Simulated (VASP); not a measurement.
OSZICAR of a VASP run on Cu:

File OSZICAR:
```
       N       E                     dE             d eps       ncg     rms          rms(c)
DAV:   1     0.862752745470E+03    0.86275E+03   -0.35257E+04 13684   0.249E+03
DAV:   2     0.779120862700E+02   -0.78484E+03   -0.76451E+03 13452   0.478E+02
DAV:   3    -0.369724929471E+02   -0.11488E+03   -0.10589E+03 13624   0.233E+02
DAV:   4    -0.413955456224E+02   -0.44231E+01   -0.43743E+01 14966   0.666E+01
DAV:   5    -0.414686646414E+02   -0.73119E-01   -0.73068E-01 15630   0.896E+00    0.229E+01
DAV:   6    -0.363278573405E+02    0.51408E+01   -0.86624E+01 14304   0.130E+02    0.112E+01
DAV:   7    -0.333663758612E+02    0.29615E+01   -0.14038E+01 15472   0.696E+01    0.292E+00
DAV:   8    -0.334545340826E+02   -0.88158E-01   -0.35148E+00 16062   0.465E+01    0.155E+00
DAV:   9    -0.334227770283E+02    0.31757E-01   -0.68305E-01 18942   0.185E+01    0.158E+00
DAV:  10    -0.334061747193E+02    0.16602E-01   -0.20753E-01 15940   0.103E+01    0.122E+00
DAV:  11    -0.334024366691E+02    0.37381E-02   -0.44941E-02 14507   0.275E+00    0.108E+00
DAV:  12    -0.333841690997E+02    0.18268E-01   -0.39160E-02 15320   0.276E+00    0.362E-01
DAV:  13    -0.333823737245E+02    0.17954E-02   -0.91750E-03 17176   0.125E+00    0.950E-02
DAV:  14    -0.333823474777E+02    0.26247E-04   -0.10829E-03 15417   0.713E-01    0.559E-02
DAV:  15    -0.333823381245E+02    0.93532E-05   -0.36644E-04 15021   0.360E-01    0.477E-02
DAV:  16    -0.333823085350E+02    0.29589E-04   -0.63873E-05 13751   0.237E-01    0.243E-02
DAV:  17    -0.333823118007E+02   -0.32656E-05   -0.12827E-04 13535   0.172E-01    0.163E-02
DAV:  18    -0.333823066653E+02    0.51353E-05   -0.15895E-05  7448   0.616E-02
   1 F= -.33382307E+02 E0= -.33382084E+02  d E =-.669171E-03
```

Problem. Which electronic solver shows in the log?

Solution. It is blocked Davidson (ALGO = Normal, or the opening steps of other solvers). The INCAR had ALGO = Normal.

Problem. Can the final energy be trusted as converged?

Solution. The run converged. It stopped with EDIFF = 1E-5, NELM = 100 (PBE GGA, plane waves, VASP's PBE PAW potentials (set 64)).

The cell holds nine (111) planes of fcc Cu, one atom each, with a rigid, unrelaxed slip along <112> between two of them, so the energy is not that of perfect fcc Cu.
